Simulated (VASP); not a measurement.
A cell of CdSe (wurtzite) near equilibrium:

```
CdSe
1.0
    2.15044    -3.72467     0.00000
    2.15044     3.72467     0.00000
    0.00000     0.00000     7.01297
Cd Se
2 2
Direct
  0.66667   0.33333   0.49997
  0.33333   0.66667   0.99997
  0.66667   0.33333   0.87603
  0.33333   0.66667   0.37603
```

Computed with PBEsol GGA, VASP's PBE PAW potentials (set 64) (plane waves; VASP 6.6.1).

```
run               ΔE (meV/atom)    σxx    σyy    σzz  largest shear component, with its sign (GPa)  gap (eV)
----------------  -------------  -----  -----  -----  --------------------------------------------  --------
as it is                    0.0   0.42   0.42   0.40                                          0.00      0.54
after one change           49.2  -4.40  -4.40  -4.41                                          0.00      0.30
```
Stress is in GPa, positive when the cell is compressed; gaps are those on the k-mesh, and 0.00 means metallic.

Problem. Name the change that produced these shifts.
A. isotropic strain of -1.0 %
B. isotropic strain of +0.5 %
C. isotropic strain of +4.0 %
D. isotropic strain of -3.0 %

Solution. C, isotropic strain of +4.0 %

The compound is CdSe in the wurtzite structure.
